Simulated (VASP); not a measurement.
# MgSnO2 (C2/c) in VASP: phonons with PBE

Aim: the phonons of MgSnO2 with PBE.

Everything below comes from runs of VASP 6.6.1. Logs are shortened: lines on timing, memory, paths and dates and some standing lists are left out, and cuts for length are marked.

## 1. The structure

It takes space group C2/c (No. 15, monoclinic). The conventional cell has a = 7.801 Å, b = 7.565 Å, c = 5.563 Å, α = 90.00°, β = 127.15°, γ = 90.00°. Mg (site symmetry 2) has 4 O at 1.96 to 2.06 Å as nearest neighbours. Sn (site symmetry 2) is surrounded by 4 O at 2.13 to 2.45 Å. O (site symmetry 1) has 2 Mg at 1.96 to 2.06 Å and 1 Sn at 2.13 Å as nearest neighbours.

The cell was built by a generator and needn't be a form met in nature.

## 2. Phonons, PBE

Input file POSCAR:

```
MgSnO2
1.0
    3.9006110000     -3.7823000000      0.0000000000
    3.9006110000      3.7823000000      0.0000000000
   -3.3594880000      0.0000000000      4.4338140000
Mg Sn O
2 2 4
Direct
    0.5447560000      0.4552440000      0.2500000000
    0.4552440000      0.5447560000      0.7500000000
    0.8654460000      0.1345540000      0.7500000000
    0.1345540000      0.8654460000      0.2500000000
    0.2205120000      0.5287410000      0.9318340000
    0.4712590000      0.7794880000      0.5681660000
    0.5287410000      0.2205120000      0.4318340000
    0.7794880000      0.4712590000      0.0681660000
```

Input file INCAR.step1:

```
SYSTEM = MgSnO2
PREC = Accurate ; ENCUT = 520
EDIFF = 1E-8 ; ISMEAR = 0
SIGMA = 0.03 ; LREAL = .FALSE.
LASPH = .TRUE. ; NELM = 100
ALGO = Normal ; ISIF = 3
LWAVE = .FALSE. ; LCHARG = .FALSE.
GGA = PE ; KPAR = 4
IBRION = 2 ; NSW = 40
EDIFFG = -0.002
```

Input file INCAR.step2:

```
SYSTEM = MgSnO2
PREC = Accurate ; ENCUT = 520
EDIFF = 1E-8 ; ISMEAR = 0
SIGMA = 0.03 ; LREAL = .FALSE.
LASPH = .TRUE. ; NELM = 100
ALGO = Normal ; ISIF = 2
LWAVE = .FALSE. ; LCHARG = .FALSE.
GGA = PE ; KPAR = 4
IBRION = 6 ; NFREE = 2
POTIM = 0.015 ; NSW = 1
```

Input file KPOINTS:

```
regular mesh
0
G
  5 5 5
  0 0 0
```

Potentials or basis: VASP PAW PBE potentials, release 64 (Mg, Sn_d, O).

Started as:

```console
cat potpaw_PBE.64/Mg/POTCAR potpaw_PBE.64/Sn_d/POTCAR potpaw_PBE.64/O/POTCAR > POTCAR
cp INCAR.step1 INCAR
mpirun -np 4 vasp_std > vasp.out
cp CONTCAR POSCAR
cp INCAR.step2 INCAR
mpirun -np 4 vasp_std > vasp.out
```

OUTCAR:

```text
SYSTEM = MgSnO2
   PREC = Accurate
   ENCUT = 520
   EDIFF = 1E-8
   ISMEAR = 0
   LREAL = .FALSE.
   LASPH = .TRUE.
   NELM = 100
   ISIF = 2
   GGA = PE
   IBRION = 6
   NFREE = 2
   POTIM = 0.015
   NSW = 1

 ion  position               nearest neighbor table
   1  0.543  0.457  0.250-   7 1.96   8 1.96   6 2.06   5 2.06   2 2.86   2 2.86   4 3.11   3 3.44
                             3 3.44
   2  0.457  0.543  0.750-   5 1.96   6 1.96   8 2.06   7 2.06   1 2.86   1 2.86   3 3.11   4 3.44
                             4 3.44
   3  0.863  0.137  0.750-   7 2.13   8 2.13   6 2.46   5 2.46   2 3.11   1 3.44   1 3.44   4 3.49
                             4 3.49   4 3.59   4 3.59
   4  0.137  0.863  0.250-   5 2.13   6 2.13   8 2.46   7 2.46   1 3.11   2 3.44   2 3.44   3 3.49
                             3 3.49   3 3.59   3 3.59
   5  0.224  0.531  0.935-   2 1.96   1 2.06   4 2.13   3 2.46
   6  0.469  0.776  0.565-   2 1.96   1 2.06   4 2.13   3 2.46
   7  0.531  0.224  0.435-   1 1.96   2 2.06   3 2.13   4 2.46
   8  0.776  0.469  0.065-   1 1.96   2 2.06   3 2.13   4 2.46

  LATTYP: Found a base centered monoclinic cell.
 ALAT       =     7.7479935819
 B/A-ratio  =     0.9888929105
 C/A-ratio  =     0.7188254319
 COS(beta)  =    -0.5956504811

  Lattice vectors:

 A1 = (   3.8739877071,  -3.8309679617,   0.0083893534)
 A2 = (   3.8739877071,   3.8309679617,   0.0083893534)
 A3 = (  -3.3271285629,   0.0000000000,   4.4664351173)

Analysis of symmetry for initial positions (statically):
=====================================================================
 Subroutine PRICEL returns:
 Original cell was already a primitive cell.

 Routine SETGRP: Setting up the symmetry group for a
 base centered monoclinic supercell.

 Subroutine GETGRP returns: Found  4 space group operations
 (whereof  2 operations were pure point group operations)
 out of a pool of  4 trial point group operations.

The static configuration has the point symmetry S_2 .
 The point group associated with its full space group is C_2h.

Analysis of symmetry for dynamics (positions and initial velocities):
=====================================================================
 Subroutine PRICEL returns:
 Original cell was already a primitive cell.

[... 388 lines left out ...]
  ext. energy  EPLUGINS =         0.00000000
  ---------------------------------------------------
  free energy    TOTEN  =       -45.14309818 eV

  energy without entropy =      -45.14309818  energy(sigma->0) =      -45.14309818

 E-fermi :   4.3338     XC(G=0):  -9.3481

 val. band max:        4.1435051852   @ k =   0.0000   0.0000   0.0000
 cond. band min:       5.3543266818   @ k =  -0.4000   0.4000   0.0000
 fundamental gap:      1.2108214966
 Fermi energy:         4.3337531430

 k-point     1 :       0.0000    0.0000    0.0000
  band No.  band energies     occupation
      1     -16.9182      2.00000
      2     -16.8963      2.00000
      3     -16.8185      2.00000
      4     -16.7809      2.00000
      5     -16.7375      2.00000
      6     -16.7154      2.00000
[... 853 lines left out ...]
     32       8.9308      0.00000
     33       9.7465      0.00000

 [... further k-points ...]

------------------------ aborting loop because EDIFF is reached ----------------------------------------

  FORCE on cell =-STRESS in cart. coord.  units (eV):
  Direction    XX          YY          ZZ          XY          YZ          ZX
  --------------------------------------------------------------------------------------
  -------------------------------------------------------------------------------------
  Total        0.0631203     -0.0699165     -0.1342703     -0.0140254     -0.0004448     -0.0077135
  in kB        0.7615910     -0.8435924     -1.6200659     -0.1692262     -0.0053672     -0.0930684
  external PRESSURE =      -0.5673557 kB  Pullay stress =       0.0000000 kB
[... 23 lines left out ...]
  FREE ENERGIE OF THE ION-ELECTRON SYSTEM (eV)
  ---------------------------------------------------
  free  energy   TOTEN  =       -45.1430981787 eV

  energy  without entropy=      -45.1430981787  energy(sigma->0) =      -45.14309818

 INTERNAL STRAIN TENSORS FROM DISPLACED ATOMS
 ============================================

 INTERNAL STRAIN TENSOR FOR ION    1 for displacements in x,y,z  (eV/Angst):
          X           Y           Z          XY          YZ          ZX
  --------------------------------------------------------------------------------
  x     0.00000     0.00000     0.00000    -5.14203     3.97200     0.00000
  y    -5.28001     7.71993     4.33512     0.00000     0.00000     3.45036
  z     0.00000     0.00000     0.00000     1.67375     2.08647     0.00000

 INTERNAL STRAIN TENSOR FOR ION    8 for displacements in x,y,z  (eV/Angst):
          X           Y           Z          XY          YZ          ZX
  --------------------------------------------------------------------------------
  x    -3.11274    -1.72526     0.25790     2.31545    -1.13494     3.37237
  y     3.77644     0.31936    -0.71636    -3.02387    -6.94433    -0.16489
  z     4.20401    -5.14860   -10.40817    -0.91748    -0.06296    -0.59431

 Eigenvectors and eigenvalues of the dynamical matrix
 ----------------------------------------------------

   1 f  =   17.768960 THz   111.645671 2PiTHz  592.708721 cm-1    73.486483 meV
             X         Y         Z           dx          dy          dz
      3.042206 -0.327851  1.124998     0.331949    0.000000   -0.240153
      1.378641  0.327851  3.358216    -0.331949   -0.000000    0.240153
      1.378641 -2.778925  3.358216     0.018998    0.000000   -0.030783
      3.042206  2.778925  1.124998    -0.018998   -0.000000    0.030783
     -0.189371  1.177282  4.183380     0.263234   -0.283124   -0.126341
      2.946654  1.177282  2.533051     0.263234    0.283124   -0.126341
      1.474193 -1.177282  1.950162    -0.263234   -0.283124    0.126341
      4.610218 -1.177282  0.299834    -0.263234    0.283124    0.126341
[... 243 lines left out ...]
  24 f/i=    0.012410 THz     0.077974 2PiTHz    0.413950 cm-1     0.051323 meV
             X         Y         Z           dx          dy          dz
      3.042206 -0.327851  1.124998    -0.135627   -0.000000   -0.227615
      1.378641  0.327851  3.358216    -0.135627   -0.000000   -0.227615
      1.378641 -2.778925  3.358216    -0.295913   -0.000000   -0.499781
      3.042206  2.778925  1.124998    -0.295913   -0.000000   -0.499781
     -0.189371  1.177282  4.183380    -0.109996    0.000514   -0.184733
      2.946654  1.177282  2.533051    -0.109996   -0.000514   -0.184733
      1.474193 -1.177282  1.950162    -0.109996   -0.000514   -0.184733
      4.610218 -1.177282  0.299834    -0.109996    0.000514   -0.184733

 ELASTIC MODULI CONTR FROM IONIC RELAXATION (kBar)
 Direction    XX          YY          ZZ          XY          YZ          ZX
 --------------------------------------------------------------------------------
 XX        -390.3703   -304.6946     55.2569     -0.0000      0.0000     11.3924
 YY        -304.6946  -1204.7978   -573.7511     -0.0000      0.0000    -61.6528
 ZZ          55.2569   -573.7511   -614.6577     -0.0000      0.0000      1.1093
 XY          -0.0000     -0.0000     -0.0000   -170.1415      5.6633      0.0000
 YZ           0.0000      0.0000      0.0000      5.6633   -541.3375     -0.0000
 ZX          11.3924    -61.6528      1.1093     -0.0000     -0.0000    -84.1732
 --------------------------------------------------------------------------------
```

It took 33 min on 4 MPI ranks of Intel Xeon Platinum 8488C (Sapphire Rapids), shared host; peak memory 0.58 GiB.

Results:

```
Relaxed volume                                          : 16.60 Å³/atom
Relaxed cell                                            : a = 5.448 Å, b = 5.448 Å, c = 5.569 Å, α = 115.06°, β = 115.06°, γ = 89.36°
Space group after relaxing (to 0.05 Å)                  : C2/c (No. 15)
Highest phonon frequency at Γ, LO-TO splitting left out : 593 cm⁻¹
```

Step by step:
```csv
step,energy change (eV),largest force (eV/Å),pressure (GPa),volume (Å³)
1,0.0000,0.0107,0.24,130.83
2,-0.0005,0.0638,-0.06,131.29
3,-0.0005,0.0693,-0.09,131.34
4,-0.0010,0.0539,-0.08,131.48
5,-0.0021,0.0427,-0.05,131.92
6,-0.0019,0.0926,0.00,132.79
7,-0.0024,0.0637,-0.03,132.31
8,-0.0029,0.0337,-0.01,132.45
9,-0.0031,0.0205,0.01,132.58
10,-0.0031,0.0211,0.02,132.60
11,-0.0032,0.0150,0.01,132.67
12,-0.0033,0.0141,0.01,132.73
13,-0.0033,0.0149,0.01,132.75
14,-0.0033,0.0122,-0.02,132.80
15,-0.0034,0.0111,-0.09,132.91
16,-0.0035,0.0075,-0.05,132.87
17,-0.0035,0.0056,-0.02,132.84
18,-0.0035,0.0203,0.05,132.77
19,-0.0035,0.0094,0.00,132.82
20,-0.0035,0.0068,0.00,132.81
21,-0.0035,0.0023,0.00,132.79
22,-0.0035,0.0013,0.00,132.79
```

Final structure:
```yaml
crystal:
  lattice:
    - [3.87399, -3.83097, 0.00839]
    - [3.87399, 3.83097, 0.00839]
    - [-3.32713, 0.00000, 4.46644]
  atoms:
    - { symbol: Mg, position: [0.54279, 0.45721, 0.25000] }
    - { symbol: Mg, position: [0.45721, 0.54279, 0.75000] }
    - { symbol: Sn, position: [0.86269, 0.13731, 0.75000] }
    - { symbol: Sn, position: [0.13731, 0.86269, 0.25000] }
    - { symbol: O, position: [0.22350, 0.53081, 0.93521] }
    - { symbol: O, position: [0.46919, 0.77650, 0.56479] }
    - { symbol: O, position: [0.53081, 0.22350, 0.43521] }
    - { symbol: O, position: [0.77650, 0.46919, 0.06479] }
```

Phonon frequencies in cm⁻¹ (negative: imaginary):
```csv
q point,frequencies
"(0.000, 0.000, 0.000)",0 0 0 50 99 115 167 174 175 260 262 282 314 320 322 331 334 408 422 438 514 540 582 593
```
